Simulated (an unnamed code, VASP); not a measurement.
## Cross-check of SiTe2 (1T-SiTe2 bilayer, AA) between VASP and the unnamed code

One calculation is typed for both programs; each brings its own data sets. How far apart do they land? Of the first pair: The structure shown is the start of the unnamed-code relaxation below; VASP solves that cell, so the two are compared at the walk's first step.

Method: plane waves, with VASP 6.6.1 beside it; PBE with D4, in the unnamed code.

## (1) The structure

The cell holds 6 atoms: 4 Te and 2 Si. Cell: a = 3.423 Å, b = 3.423 Å, c = 48.441 Å, α = 90.0°, β = 90.0°, γ = 120.0°. Vacuum lies along c.

## (2) the unnamed code: relaxation, PBE with D4

The unnamed code runs on its default PAW (the set named soft_2) files.

The two programs are compared at the cell with which this relaxation starts, whose forces are those of its first step.

input.yaml reads:

```yaml
crystal:
  lattice:
    - [3.422597, 0.0, 0.0]
    - [-1.7112985, 2.9640559489, 0.0]
    - [0.0, 0.0, 48.4412904214]
  atoms:
    - { symbol: Te, position: [0.6666666667, 0.3333333333, 0.4097743852] }
    - { symbol: Si, position: [0.0, 0.0, 0.4378562673] }
    - { symbol: Te, position: [0.3333333333, 0.6666666667, 0.4659381493] }
    - { symbol: Te, position: [0.6666666667, 0.3333333333, 0.5340618507] }
    - { symbol: Si, position: [0.0, 0.0, 0.5621437327] }
    - { symbol: Te, position: [0.3333333333, 0.6666666667, 0.5902256148] }
  periodic: [true, true, false]
kpoints:
  mp_grid: { grid: [12, 12, 1] }
hamiltonian:
  xc: pbe
  dispersion: d4
scf:
  occupations: { method: fermi_dirac, width: 0.05 }
  convergence: { dr2_threshold: 1.0e-09 }
relax:
  f_tol: 0.004
  max_steps: 90
  cell: {}
output:
  write_potential: true
  write_density: true
  volumetric_format: npy
```

Launch:

```
dft run input.yaml --threads 4 --pin off --max-ram 6144MiB --backend cpu --events-out ev --progress --plain --runs-dir out
```

Numbers of over 12 decimals in the logs are rounded to 6 here.

What it wrote:

```text
Warning: relax.cell: scf.convergence.dr2_threshold = 1e-9 eV is looser than the 1.70825330274e-10 eV advised for a relaxation that steers and ends on the stress (1e-10 eV for each atom of the cell: 6, times the square of relax.cell.stress_2d_tol = 0.05 N/m over 18.7 Å (the atoms' height at the walk's start and 5 Å past either face), 2.668e-2 GPa, over a crystal's default 0.05). What an SCF threshold leaves in a stress goes as its square root, and in the free energy as the threshold itself, and one threshold admits the most on a small cell: [figures from the program's tests cut] Set scf.convergence.dr2_threshold to 1.70825330274e-10 eV or tighter. [rest of the remark cut]
Engine: dft, x86_64-unknown-linux-gnu
Pseudopotentials: kind: paw
Pseudopotential: Te, paw, valence charge 16, recommended cutoff 420 eV (normal), Te.paw
Pseudopotential: Si, paw, valence charge 4, recommended cutoff 420 eV (normal), Si.paw
Functional definition: PBE
  parameter kappa = 0.804
  parameter beta = 0.066725
  exchange = pbe_x(kappa = kappa, mu = beta*pi^2/3)
  correlation = pbe_c(beta = beta)
Crystal: 6 atoms, lattice volume = 491.426 Å³
Basis set: ecut = 420 eV, 9581 PW (Γ), exchange–correlation on 48×48×648 points (8 copies of the dense FFT grid, shifted against one another)
Bands: 44, of which v1, the nominal top of the filled ones, is band 36 counted from 1 (35 counted from 0)
Symmetry: 12 space group operations
Space group: P-3m1 (ITA 164), of the structure as read, at distance tolerance 7.9e-5 Å
k-points: 19 of 144
Non-local potential: Te, projectors of the file, l = 0: 2, l = 1: 2, l = 2: 2, l = 3: 2
Non-local potential: Si, projectors of the file, l = 0: 2, l = 1: 2, l = 2: 2
PAW form: soft (Blöchl's): semilocal exchange-correlation on the pseudo side does not see the compensation charge
PAW one-centre angular grid: Te, 590 points (default); XC on 64 Gauss nodes
PAW one-centre angular grid: Si, 110 points (default); XC on 64 Gauss nodes
Initial density: superposition of atomic densities (neutral atoms: chi_scale 0, normalization atom), corrected by the library's trained network
Initial wavefunctions: pseudopotential atomic-orbital guess
Functional: x = pbe(κ = 0.804, μ = 0.219515), c = pbe(β = 0.066725)
SCF iter   1: F=—  HF=-29188.421358 eV  |F-HF|=—  |Δ(HF+E_count)|=         —  Δρ=2.05e-3  dr2=1.51e-1  ethr=1.77e-3  ⟨swp⟩=17.9  Hψ=6339  notcnv=0  defer=14
preconditioner: auto → LDOS  [metal: Δε(μ)=0.097 eV  Ē_g=10.058 eV  σ=0.050 eV  W_gap=0.44  n_scr=30 (ndim 8)  ℏωp=9.5 eV  f_vac=0.733  D(μ)=2.27/eV (n_scr^D=14)  β→1.0]
SCF iter   2: F=—  HF=-29188.419282 eV  |F-HF|=—  |Δ(HF+E_count)|=   2.08e-3  Δρ=2.19e-3  dr2=1.13e-1  ethr=2.10e-4  ⟨swp⟩=6.1  Hψ=2581  notcnv=0  defer=48
SCF iter   3: F=—  HF=-29188.399160 eV  |F-HF|=—  |Δ(HF+E_count)|=   2.01e-2  Δρ=4.68e-4  dr2=2.48e-3  ethr=1.57e-4  ⟨swp⟩=5.2  Hψ=2210  notcnv=0  defer=44
SCF iter   4: F=—  HF=-29188.398885 eV  |F-HF|=—  |Δ(HF+E_count)|=   2.75e-4  Δρ=1.04e-4  dr2=6.73e-5  ethr=3.44e-6  ⟨swp⟩=3.3  Hψ=1724  notcnv=0  defer=44
SCF iter   5: F=—  HF=-29188.398932 eV  |F-HF|=—  |Δ(HF+E_count)|=   4.68e-5  Δρ=3.01e-5  dr2=1.21e-5  ethr=9.35e-8  ⟨swp⟩=3.7  Hψ=1944  notcnv=0  defer=44
SCF iter   6: F=—  HF=-29188.398928 eV  |F-HF|=—  |Δ(HF+E_count)|=   3.60e-6  Δρ=1.29e-5  dr2=1.33e-6  ethr=1.67e-8  ⟨swp⟩=3.2  Hψ=1647  notcnv=0  defer=44
SCF iter   7: F=—  HF=-29188.398954 eV  |F-HF|=—  |Δ(HF+E_count)|=   2.52e-5  Δρ=3.69e-6  dr2=1.54e-7  ethr=1.85e-9  ⟨swp⟩=4.2  Hψ=2119  notcnv=0  defer=44
SCF iter   8: F=—  HF=-29188.398954 eV  |F-HF|=—  |Δ(HF+E_count)|=   6.30e-8  Δρ=9.09e-7  dr2=6.99e-9  ethr=2.13e-10  ⟨swp⟩=3.6  Hψ=1865  notcnv=0  defer=44
SCF iter   9: F=-29188.398954 eV  HF=-29188.398954 eV  |F-HF|=3.86e-9  |Δ(HF+E_count)|=   1.39e-8  Δρ=2.34e-7  dr2=4.34e-10  ethr=1.39e-12  ⟨swp⟩=14.1  Hψ=7101  notcnv=0
SCF 1 converged in 9 iterations: F = -29188.398954 eV  dr2 = 4.34e-10
  greatest PAW one-centre occupation: 0.998 electrons in one spin orbital (limit 2), on the Te atom at site 3 (counted from 0), in its partial waves of l = 2
relax step   1: F+E_penalty+E_count = -29188.39895370 eV  Δ(F+E_penalty+E_count) = +0.000e0 eV  max|allowed force component| = 6.135e0 eV/Å  Δτ_max = 0.0000 Å  P = +50.047 N/m  Ω = 491.426 Å³  fix = [c, alpha, beta]  reactions: c +0.000 N/m  (9 SCF iters, accepted)
[...]
relax step  10: F+E_penalty+E_count = -29193.57524713 eV  Δ(F+E_penalty+E_count) = -1.281e-5 eV  max|allowed force component| = 8.026e-4 eV/Å  Δτ_max = 0.0014 Å  P = +0.010 N/m  Ω = 588.486 Å³  energy of the carried Pulay correction = -2.590e-5 eV  fix = [c, alpha, beta]  reactions: c +0.000 N/m  (5 SCF iters, accepted)
[...]
relax step  11: F+E_penalty+E_count = -29193.57527212 eV  Δ(F+E_penalty+E_count) = -2.499e-5 eV  max|allowed force component| = 8.013e-4 eV/Å  Δτ_max = 0.0000 Å  P = +0.010 N/m  Ω = 588.486 Å³  fix = [c, alpha, beta]  reactions: c +0.000 N/m  stress off target by 9.88e-3 N/m on what of the cell is left free  SCF on the basis re-selected at this cell (its energy is not comparable with the rows above)  (4 SCF iters)
basis re-selected at this cell: Δ(F+E_penalty+E_count) = -2.499e-5 eV, ΔP = -0.000 N/m vs the last step (what re-selecting the basis moved, of the pressure what is left beyond the Pulay correction that the steps carried, after the strain that the cell walked since its last selection, with what the two solves' SCF thresholds leave and, on support functions, any second-order correction that the steps lacked; it is no m [...]
WARN: The input density's exchange-correlation potential varies sharply where the density is thin. Do not read a vacuum level from v_tot or v_xc, or from such a field of the output density. On a cell that repeats whose density bears no net charge and no dipole along the vacuum's axis use v_es (v_loc + v_h of the components); under efield.dipole_correction with no amplitude use v_es + v_field, which holds any external [...]
SCF converged after 4 iterations
Free energy (F): -29193.575272 eV
Harris-Foulkes:  -29193.575272 eV  (|F-HF|=6.04e-8)
Internal energy: -29193.557820 eV  (E = F + TS)
E sigma→0 (E₀):  -29193.566546 eV
Entropy (-TS):   -0.017452 eV (-2.909 meV/atom)
Fermi energy:    -4.757786 eV
--- Per-component energies (eV) ---
  E_band       = -1981.240503
  E_kinetic    = 805.660131
  E_local      = -309876.134415  (includes V_loc(G=0)·N_el)
  E_nonlocal   = -1191.424702
  E_hartree    = 155158.372088
  E_xc         = -608.547781
  E_vxc        = -511.492314  (∫ρ·V_xc dr)
  E_paw        = -19674.352722  (= ΣΔE_a)
  E_vpaw       = -1524.596624  (= ΣTr[D̂ρ^β])
  E_aug_tail   = -0.000766  (compensation charges beyond the density's cutoff)
  E_ewald      = 146195.354581
  E_disp       = -2.484233  (pairwise vdW)
  E_smearing   = -0.017452  (= −TS)
  E_closure    = -0.000000  (closes the sum)
  Σ components = -29193.575272   (vs F -29193.575272, Δ=0.00e0)
--- Forces (eV/Å), atoms counted from 1 ---
  atom   1  Te     0.00000000     0.00000000    -0.00051880
  atom   2  Si     0.00000000     0.00000000     0.00005507
  atom   3  Te    -0.00000000    -0.00000000     0.00080127
  atom   4  Te     0.00000000     0.00000000    -0.00080127
  atom   5  Si    -0.00000000    -0.00000000    -0.00005507
  atom   6  Te    -0.00000000    -0.00000000     0.00051880
  max |Σ_I F_I| component: 5.20e-18 eV/Å
--- 2D stress c σ (N/m, compression-positive) ---
        0.009881      -0.000000       0.000000
       -0.000000       0.009881      -0.000000
        0.000000      -0.000000       0.000000
  P = ½ c Tr σ = 0.0099 N/m
--- Band table (eV; the first three rows and the last of 19) ---
  k-point 0: bands = [... 32 lower, -4.7431, -4.7431, -4.6677, -4.6677, -3.4392, -2.8697, -1.5637, -1.5470, ... 4 higher]
  k-point 1: bands = [... 32 lower, -5.1834, -5.1537, -4.5875, -4.4954, -2.8227, -2.5676, -1.7074, -1.6406, ... 4 higher]
  k-point 2: bands = [... 32 lower, -6.2333, -5.6923, -4.6268, -4.4831, -3.2100, -2.9217, -1.5784, -1.1159, ... 4 higher]
  k-point 18: bands = [... 32 lower, -6.6718, -6.6718, -5.9726, -5.9726, -4.5964, -3.9220, -1.2188, -1.2188, ... 4 higher]
  the weakly bound empty levels are not read free of the cell's end (no_gap_told)
--- Relaxed structure (9 steps of the walk, 9 accepted, 2 SCFs on fresh bases) ---
  F+E_penalty+E_count = -29193.57527212 eV   max|allowed force component| = 8.013e-4 eV/Å   (the final SCF, on the basis selected at the relaxed cell)
  cell:  # Å, volume = 588.4865 Å³
    - [3.745373, 0.0, 0]
    - [-1.872686, 3.243588, 0]
    - [0, 0, 48.4412904214]
  atoms:
    - { symbol: Te, position: [0.666667, 0.333333, 0.398619] }
    - { symbol: Si, position: [-5.888960359885588e-18, 0, 0.432235] }
    - { symbol: Te, position: [0.333333, 0.666667, 0.465810] }
    - { symbol: Te, position: [0.666667, 0.333333, 0.534190] }
    - { symbol: Si, position: [5.88896035988559e-18, 0, 0.567765] }
    - { symbol: Te, position: [0.333333, 0.666667, 0.601381] }
```

It took 82 s on 4 threads of Intel Xeon Platinum 8259CL at 2.50GHz (Skylake/Cascade Lake), shared host; peak memory 1.4 GiB.

In the SCF lines HF is the Harris–Foulkes energy and dr2 the Hartree energy of the density residual, in eV; the loop may stop once dr2 is under the threshold and the program's other checks hold. Hψ counts applications of the Hamiltonian.

## (3) VASP: single point, PBE with D4, start cell, pair 1

The same cell, functional, mesh and smearing now go to VASP, with its own data sets.

Lines of VASP's logs that name or quote its potential files are left out.

INCAR reads:

```
SYSTEM = SiTe2
PREC = Accurate
ENCUT = 400
EDIFF = 1E-06
NELM = 120
ISMEAR = -1
SIGMA = 0.05
LREAL = .FALSE.
ALGO = Normal
GGA = PE
IVDW = 13
NBANDS = 22
LORBIT = 11
LWAVE = .FALSE.
LCHARG = .FALSE.
ISIF = 2
LDIPOL = .TRUE.
IDIPOL = 3
DIPOL = 0.5 0.5 0.5
LVHAR = .TRUE.
LASPH = .TRUE.
GGA_COMPAT = .FALSE.
NELMDL = -8
KPAR = 2
```

POSCAR reads:

```
SiTe2
1.0
    3.4225970000      0.0000000000      0.0000000000
   -1.7112980000      2.9640560000      0.0000000000
    0.0000000000      0.0000000000     48.4412900000
Te Si
4 2
Direct
    0.6666666667      0.3333333333      0.4097743887
    0.3333333333      0.6666666667      0.4659381490
    0.6666666667      0.3333333333      0.5340618510
    0.3333333333      0.6666666667      0.5902256113
    0.0000000000      0.0000000000      0.4378562689
    0.0000000000      0.0000000000      0.5621437311
```

KPOINTS reads:

```
Automatic mesh
0
Gamma
12 12 1
0 0 0
```

Potentials, in the order of the species: Te and Si (PBE family, release 64).

Launch:

```
mpirun -np 2 vasp_std
```

What it wrote:

```text
[banner, memory and clock lines left out]
running    2 mpi-ranks, on    1 nodes
 distrk:  each k-point on    1 cores,    2 groups
 distr:  one band on    1 cores,    1 groups

 POSCAR found type information on POSCAR TeSi
 POSCAR found :  2 types and       6 ions
 LDA part: xc-table for (Slater+PW92), standard interpolation
 POSCAR, INCAR and KPOINTS ok, starting setup
 FFT: planning ... GRIDC
 FFT: planning ... GRID_SOFT
 FFT: planning ... GRID
 WAVECAR not read
 entering main loop
       N       E                     dE             d eps       ncg     rms          rms(c)
DAV:   1     0.244296503064E+03    0.24430E+03   -0.86929E+03   860   0.834E+02
DAV:   2     0.514651503698E+01   -0.23915E+03   -0.22959E+03  1312   0.177E+02
DAV:   3    -0.170248588975E+02   -0.22171E+02   -0.21693E+02  1116   0.634E+01
DAV:   4    -0.177660696105E+02   -0.74121E+00   -0.73778E+00  1236   0.137E+01
DAV:   5    -0.177881365584E+02   -0.22067E-01   -0.22057E-01  1254   0.248E+00
DAV:   6    -0.177888982866E+02   -0.76173E-03   -0.76167E-03  1234   0.373E-01
DAV:   7    -0.177889271396E+02   -0.28853E-04   -0.28852E-04  1270   0.703E-02
DAV:   8    -0.177889287497E+02   -0.16100E-05   -0.16100E-05  1106   0.132E-02    0.240E+01
DAV:   9    -0.171997271462E+02    0.58920E+00   -0.10652E+00   958   0.503E+00    0.124E+01
DAV:  10    -0.171164870964E+02    0.83240E-01   -0.48911E-01  1028   0.320E+00    0.312E+00
DAV:  11    -0.171096393545E+02    0.68477E-02   -0.52501E-02   976   0.124E+00    0.759E-01
DAV:  12    -0.171088301053E+02    0.80925E-03   -0.53091E-03  1192   0.377E-01    0.458E-01
DAV:  13    -0.171082696646E+02    0.56044E-03   -0.10616E-03  1042   0.155E-01    0.208E-01
DAV:  14    -0.171082054775E+02    0.64187E-04   -0.23253E-04  1100   0.704E-02    0.490E-02
[...]
DAV:  20    -0.171084813219E+02   -0.95925E-05   -0.66954E-07   798   0.295E-03    0.295E-03
DAV:  21    -0.171085000156E+02   -0.18694E-04   -0.55827E-07   744   0.229E-03    0.238E-03
DAV:  22    -0.171085129360E+02   -0.12920E-04   -0.21464E-07   710   0.164E-03    0.196E-03
DAV:  23    -0.171085271756E+02   -0.14240E-04   -0.33650E-07   696   0.156E-03    0.821E-04
DAV:  24    -0.171085290638E+02   -0.18883E-05   -0.57120E-08   676   0.734E-04    0.567E-04
DAV:  25    -0.171085306268E+02   -0.15629E-05   -0.17251E-08   586   0.555E-04    0.161E-04
DAV:  26    -0.171085318082E+02   -0.11814E-05   -0.20891E-08   598   0.406E-04    0.325E-04
DAV:  27    -0.171085321309E+02   -0.32273E-06   -0.39823E-09   574   0.231E-04
   1 F= -.20260091E+02 E0= -.20250475E+02  d E =-.192315E-01
```

[end of part 1 of 2]

[Lines on the potential files, build, host, timing and source positions are cut from VASP's logs without a mark.]

[Logs are printed without paths, hosts, clocks, repeated set-up lines and the standing remarks that a program may print on its own settings, such as how far it seeks lower states.]

[Hosts, paths, dates, database ids (printed as entryN), source tags and the programs' standing remarks are cut or masked in the printed files.]

[VASP runs that did not converge can be left out without a line of their own.]
